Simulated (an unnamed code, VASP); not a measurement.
# MgO in two plane-wave programs, part 2 of 2

Wanted: the spread between two codes on one cell, functional and k mesh. The cell is taken from a series of runs on this material, whose earlier steps may have relaxed, scaled, displaced or heated it; both programs get it as it stands.

VASP 6.6.1 and the unnamed code.

So far. Step 2 (VASP: single point, HSE06): The run ends at a pressure of -1.92 GPa.

**3. The unnamed code: single point, HSE06**

Level of this step: the unnamed code beside VASP: Kohn-Sham DFT, plane waves, HSE06 (unnamed code).

The unnamed code runs on its PAW soft_1 files.

The same cell, functional, mesh and smearing now go to the unnamed code.

File input.yaml:

```yaml
crystal:
  lattice:
    - [2.980538, 0.0, 0.0]
    - [0.0, 2.980538, 0.0]
    - [0.0, 0.0, 4.215118]
  atoms:
    - { symbol: Mg, position: [0.0, 0.0, 0.0] }
    - { symbol: Mg, position: [0.5, 0.5, 0.5] }
    - { symbol: O, position: [0.0, 0.0, 0.5] }
    - { symbol: O, position: [0.5, 0.5, 0.0] }
kpoints:
  mp_grid: { grid: [6, 6, 5] }
scf:
  occupations: { method: fermi_dirac, width: 0.02 }
hamiltonian:
  xc: hse06
  pseudopotentials: { kind: paw, paw: { folder: soft_1 } }
basis:
  ecutwfc: 600
output:
  forces: true
  stress: true
```

Command:

```
$ dft run input.yaml --threads 8 --pin off --max-ram 18432MiB --backend cpu --events-out ev --progress --plain --runs-dir out
```

Numbers of over 12 decimals in the logs are rounded to 6 here.

The log of the run:

```text
Warning: output.stress: scf.convergence.dr2_threshold = 1e-7 eV (the SCF's general default) is looser than the 4e-10 eV advised for a printed stress (1e-10 eV for each atom of the cell: 4). What an SCF threshold leaves in a stress goes as its square root, and in the free energy as the threshold itself, and one threshold admits the most on a small cell: [figures from the program's tests cut] Set scf.convergence.dr2_threshold to 4e-10 eV or tighter. The threshold is an SCF's pass mark: one that does not reach it within its budget of iterations ends unconverged, or closes short of it on a stop that the run arms, and scf.convergence.dr2_threshold's page says what that costs each kind of run
Warning: output.stress: scf.exx.energy_threshold = 1e-6 eV is looser than the 4e-8 eV advised for a stress under a hybrid functional (1e-8 eV for each atom of the cell: 4). Every SCF of the exchange loop can meet its threshold on dr2 while the loop round them stops early: no threshold on dr2 bounds what that leaves in the stress. Set scf.exx.energy_threshold to 4e-8 eV or tighter. The threshold is the loop's pass mark: a loop that does not reach it within its budget of cycles ends unconverged, and scf.exx.energy_threshold's page has the law
Engine: dft, aarch64-unknown-linux-gnu
Pseudopotentials: kind: paw
Pseudopotential: Mg, paw, valence charge 10, recommended cutoff 420 eV (normal), soft_1/Mg.paw
Pseudopotential: O, paw, valence charge 6, recommended cutoff 420 eV (normal), soft_1/O.paw
Functional definition: HSE06
  parameter a = 0.25
  parameter omega = 0.11/bohr
  exchange = pbe_x - a*pbe_x_sr(omega) + a*exact_x_sr(omega)
  correlation = pbe_c
Crystal: 4 atoms, lattice volume = 37.445 Å³
Basis set: ecut = 600 eV, 1245 PW (Γ), exchange–correlation on 48×48×72 points (8 copies of the dense FFT grid, shifted against one another)
Bands: 20, of which v1, the nominal top of the filled ones, is band 16 counted from 1 (15 counted from 0)
Symmetry: 32 space group operations
Space group: Fm-3m (ITA 225), of the structure as read, at distance tolerance 3.3e-5 Å
k-points: 30 of 180
Non-local potential: Mg, projectors of the file, l = 0: 3, l = 1: 2, l = 2: 1
Non-local potential: O, projectors of the file, l = 0: 2, l = 1: 2, l = 2: 1
PAW form: soft (Blöchl's): semilocal exchange-correlation on the pseudo side does not see the compensation charge
PAW frozen core: Mg, regenerated for the run's functional, and the local potential with it (the file was generated under x = pbe(κ = 0.804, μ = 0.219515), c = pbe(β = 0.066725))
PAW frozen core: O, regenerated for the run's functional, and the local potential with it (the file was generated under x = pbe(κ = 0.804, μ = 0.219515), c = pbe(β = 0.066725))
PAW one-centre angular grid: Mg, 110 points (default); XC on 96 Gauss nodes
PAW one-centre angular grid: O, 110 points (default); XC on 96 Gauss nodes
Initial density: superposition of atomic densities (chi_scale 0.1, normalization cell, long waves kept (reshape's long-wave potential 0.00 eV rms))
Initial wavefunctions: pseudopotential atomic-orbital guess
Functional: x = pbe(κ = 0.804, μ = 0.219515), c = pbe(β = 0.066725), warm-up for x = pbe(κ = 0.804, μ = 0.219515) + 0.25 (exact − pbe) at short range (hse, ω = 0.207870 Å⁻¹), c = pbe(β = 0.066725); HSE06 as pw.x's `hse` composes it (authors' and Libxc's form: `xc: wpbeh`)
SCF iter   1: F=—  HF=-4988.152470 eV  |F-HF|=—  |Δ(HF+E_count)|=         —  Δρ=7.13e-2  dr2=1.00e0  ethr=1.00e-1  ⟨swp⟩=6.0  Hψ=1806  notcnv=0
preconditioner: auto → none  [insulator: Δε(μ)=4.371 eV  Ē_g=15.775 eV  σ=0.020 eV  W_gap=1.00  n_scr=14 (ndim 8)  ℏωp=24.3 eV  f_vac=0.000  D(μ)=0.00/eV (n_scr^D=0)]
SCF iter   2: F=—  HF=-4988.174180 eV  |F-HF|=—  |Δ(HF+E_count)|=   2.17e-2  Δρ=2.80e-2  dr2=1.80e-1  ethr=3.13e-3  ⟨swp⟩=3.5  Hψ=1515  notcnv=0  defer=7
iter 3 solved again at ethr=2.17e-5 eV; its pass at ethr=5.62e-4 eV (dr2=6.96e-3 eV) is discarded
SCF iter   3: F=—  HF=-4988.274008 eV  |F-HF|=—  |Δ(HF+E_count)|=   9.98e-2  Δρ=5.48e-3  dr2=6.83e-3  ethr=2.17e-5  ⟨swp⟩=4.1  Hψ=2713  notcnv=1  defer=12
SCF iter   4: F=-4988.281387 eV  HF=-4988.281383 eV  |F-HF|=4.68e-6  |Δ(HF+E_count)|=   7.37e-3  Δρ=5.51e-4  dr2=9.82e-5  ethr=2.13e-5  ⟨swp⟩=3.4  Hψ=1502  notcnv=0  defer=4
SCF 1 stopped early in 4 iterations: F = -4988.281387 eV  dr2 = 9.82e-5
  greatest PAW one-centre occupation: 1.000 electrons in one spin orbital (limit 2), on the Mg atom at site 1 (counted from 0), in its partial waves of l = 0
Initial density: handed on by an earlier stage of this run
Initial wavefunctions: those handed on with the density
Functional: x = pbe(κ = 0.804, μ = 0.219515) + 0.25 (exact − pbe) at short range (hse, ω = 0.207870 Å⁻¹), c = pbe(β = 0.066725); HSE06 as pw.x's `hse` composes it (authors' and Libxc's form: `xc: wpbeh`)
Exchange kernel: α = 0.2500, screened, ω = 0.2079 Å⁻¹, Wigner–Seitz truncation, v(0) = 1043.4038 eV·Å³, q-mesh 6×6×5, nearest image of the exchange supercell L = 17.88 Å, pair-density grid 18×18×24, without the augmentation charges, whose exchange is taken in its separable form by FFT convolution over the k-point mesh (sized by the pseudopotential files, 24×24×36 at the most), smooth part of the exact exchange by density-matrix convolution
Frozen-core exchange: fock
SCF iter   1: F=—  HF=-4988.699933 eV  |F-HF|=—  |Δ(HF+E_count)|=         —  Δρ=8.56e-3  dr2=1.43e-2  ethr=3.07e-6  ⟨swp⟩=5.4  Hψ=2556  notcnv=0
preconditioner: auto → none  [insulator: Δε(μ)=6.431 eV  Ē_g=18.332 eV  σ=0.020 eV  W_gap=1.00  n_scr=14 (ndim 8)  ℏωp=24.3 eV  f_vac=0.000  D(μ)=0.00/eV (n_scr^D=0)]
SCF iter   2: F=—  HF=-4988.694628 eV  |F-HF|=—  |Δ(HF+E_count)|=   5.31e-3  Δρ=3.42e-3  dr2=2.02e-3  ethr=3.07e-6  ⟨swp⟩=3.1  Hψ=1691  notcnv=0
SCF iter   3: F=—  HF=-4988.700574 eV  |F-HF|=—  |Δ(HF+E_count)|=   5.95e-3  Δρ=1.42e-3  dr2=8.34e-4  ethr=3.07e-6  ⟨swp⟩=3.6  Hψ=1567  notcnv=0
SCF iter   4: F=—  HF=-4988.700344 eV  |F-HF|=—  |Δ(HF+E_count)|=   2.30e-4  Δρ=2.26e-4  dr2=2.10e-5  ethr=2.53e-6  ⟨swp⟩=3.2  Hψ=1352  notcnv=0
SCF iter   5: F=-4988.700378 eV  HF=-4988.700383 eV  |F-HF|=4.77e-6  |Δ(HF+E_count)|=   3.88e-5  Δρ=8.62e-5  dr2=3.28e-6  ethr=4.92e-8  ⟨swp⟩=3.7  Hψ=1431  notcnv=0
SCF 2 stopped early in 5 iterations: F = -4988.700378 eV  dr2 = 3.28e-6
hybrid outer 1: dexx = +7.236e-3 eV, tail = 7.41e-5 eV
Exchange kernel: α = 0.2500, screened, ω = 0.2079 Å⁻¹, Wigner–Seitz truncation, v(0) = 1043.4038 eV·Å³, q-mesh 6×6×5, nearest image of the exchange supercell L = 17.88 Å, pair-density grid 18×18×24, without the augmentation charges, whose exchange is taken in its separable form by FFT convolution over the k-point mesh (sized by the pseudopotential files, 24×24×36 at the most), smooth part of the exact exchange by density-matrix convolution
Frozen-core exchange: fock
SCF iter   1: F=—  HF=-4988.700299 eV  |F-HF|=—  |Δ(HF+E_count)|=         —  Δρ=8.40e-5  dr2=2.25e-6  ethr=1.16e-6  ⟨swp⟩=3.7  Hψ=1299  notcnv=0
preconditioner: auto → none  [insulator: Δε(μ)=6.464 eV  Ē_g=18.328 eV  σ=0.020 eV  W_gap=1.00  n_scr=14 (ndim 8)  ℏωp=24.3 eV  f_vac=0.000  D(μ)=0.00/eV (n_scr^D=0)]
SCF iter   2: F=—  HF=-4988.700298 eV  |F-HF|=—  |Δ(HF+E_count)|=   2.95e-7  Δρ=2.50e-5  dr2=1.39e-7  ethr=6.84e-9  ⟨swp⟩=4.0  Hψ=1660  notcnv=0
SCF iter   3: F=—  HF=-4988.700299 eV  |F-HF|=—  |Δ(HF+E_count)|=   2.41e-7  Δρ=1.38e-5  dr2=4.48e-8  ethr=3.23e-10  ⟨swp⟩=4.0  Hψ=1833  notcnv=0
SCF iter   4: F=-4988.700299 eV  HF=-4988.700299 eV  |F-HF|=1.24e-9  |Δ(HF+E_count)|=   1.56e-8  Δρ=2.55e-6  dr2=2.12e-9  ethr=1.23e-10  ⟨swp⟩=3.0  Hψ=1322  notcnv=0
SCF 3 converged in 4 iterations: F = -4988.700299 eV  dr2 = 2.12e-9
  Residual-converged pass: ⟨swp⟩=3.0  Hψ=1281  notcnv=0  max |occ|·‖R‖ = 2.4e-6 eV (tolerance 2.4e-6 eV)  dr2=2.08e-9  dr2_onsite=5.63e-10  max |Δocc| = 0.0e0
hybrid outer 2: dexx = +2.176e-7 eV, tail = 3.24e-8 eV, Δε = 2.95e-3 eV (about 1.36e-4 eV left of the loop's levels)
hybrid SCF converged: 2 outer / 9 inner (+4 warm-up), last move |dexx| = 2.18e-7 eV, tail = 3.24e-8 eV
Stability not checked: this state was not tested for a lower state beside it, because the functional holds exact exchange (a hybrid, or Hartree-Fock), whose exchange loop this test does not read (fock_operator; see scf.lower_state_search)
Free energy (F): -4988.700299 eV
Frozen-core exchange: fock
Harris-Foulkes:  -4988.700299 eV  (|F-HF|=1.24e-9)
Internal energy: -4988.700299 eV  (E = F + TS)
E sigma→0 (E₀):  -4988.700299 eV
Fermi energy:    10.018422 eV
--- Per-component energies (eV) ---
  E_band       = -683.082022
  E_kinetic    = 489.078915
  E_local      = -3389.133025  (includes V_loc(G=0)·N_el)
  E_nonlocal   = 489.730875
  E_hartree    = 1126.700468
  E_xc         = -162.431346
  E_vxc        = -206.160420  (∫ρ·V_xc dr)
  E_exx        = -142.974148  (= α·E_x^exact, valence–valence)
  E_paw        = -822.685243  (= ΣΔE_a)
  E_vpaw       = -34.052223  (= ΣTr[D̂ρ^β])
  E_aug_tail   = 0.000362  (compensation charges beyond the density's cutoff)
  E_ewald      = -2576.864078
  E_core_change = -0.123082  (= ΣΔE_core)
  E_smearing   = -0.000000  (= −TS)
  E_closure    = 0.000002  (closes the sum)
  Σ components = -4988.700299   (vs F -4988.700299, Δ=0.00e0)
--- Forces (eV/Å), atoms counted from 1 ---
  atom   1  Mg     0.00000000    -0.00000000    -0.00000000
  atom   2  Mg     0.00000000    -0.00000000    -0.00000000
  atom   3  O      0.00000000    -0.00000000    -0.00000000
  atom   4  O      0.00000000    -0.00000000    -0.00000000
  max |Σ_I F_I| component: 4.50e-29 eV/Å
--- Stress (GPa, compression-positive) ---
       -1.534812       0.000000      -0.000000
        0.000000      -1.534812       0.000000
       -0.000000       0.000000      -1.539068
  P = ⅓ Tr σ = -1.5362 GPa (-15.362 kbar)
--- Band table (eV; the first three rows and the last of 30) ---
  k-point 0: bands = [... 12 lower, 5.3214, 6.7760, 6.7760, 6.7763, 13.2385, 17.6446]
  k-point 1: bands = [... 12 lower, 5.4397, 6.0578, 6.6118, 6.6118, 14.0777, 17.9843]
  k-point 2: bands = [... 12 lower, 5.7667, 5.7667, 6.2116, 6.2116, 15.8275, 17.5814]
  k-point 29: bands = [... 12 lower, 4.0920, 4.0920, 4.9339, 4.9339, 19.6999, 19.6999]
  guard bands above this table: 2 of the run's 20 bands. The solve was not asked for them (output.publish_guard_bands: true or output.eigenvalues: true publishes all)
```

Together with a second run for the bands (not shown), it took 5.6 min on 8 threads of Arm Neoverse N1, shared host.

The run ends at a pressure of -1.54 GPa.

**4. Side by side**

Known differences besides the potentials themselves: exact exchange at q = 0 is treated differently, which shows on coarse meshes; VASP keeps PBE cores, the unnamed code makes them for the functional; the data sets hold 32 valence electrons in the unnamed code (on its PAW soft_1 files) and 16 in VASP; the cutoff is 600 eV in the unnamed code and 520 eV in VASP; VASP takes a coarser grid for exact exchange (PRECFOCK = Fast). Total energies have different zeros and are not compared.

Compared:

```
              quantity  unnamed  VASP  difference
        pressure (GPa)   -1.54  -1.92       +0.38
gap on the k mesh (eV)   6.462  6.414      +0.049
```

A gap on the mesh is an upper bound, since the band edges may lie between its points.

**5. Results**

* difference in gap on the k mesh (single point, HSE06): 0.049 eV

**Reading.** The difference in gap on the k mesh is 0.049 eV (single point, HSE06), within the 0.08 eV picked in this series as the mark of a large difference. The data sets hold unlike numbers of valence electrons (32 in the unnamed code and 16 in VASP), so part of the differences may come from the potentials. Such differences can come from data sets, numerical settings and the points named under the comparisons, not from the functional's error against experiment.

[Lines on the potential files, build, host, timing and source positions are cut from VASP's logs without a mark.]

[Logs are printed without paths, hosts, clocks, repeated set-up lines and the standing remarks that a program may print on its own settings, such as how far it seeks lower states.]

[Hosts, paths, dates, database ids (printed as entryN), source tags and the programs' standing remarks are cut or masked in the printed files.]

[VASP runs that did not converge can be left out without a line of their own.]
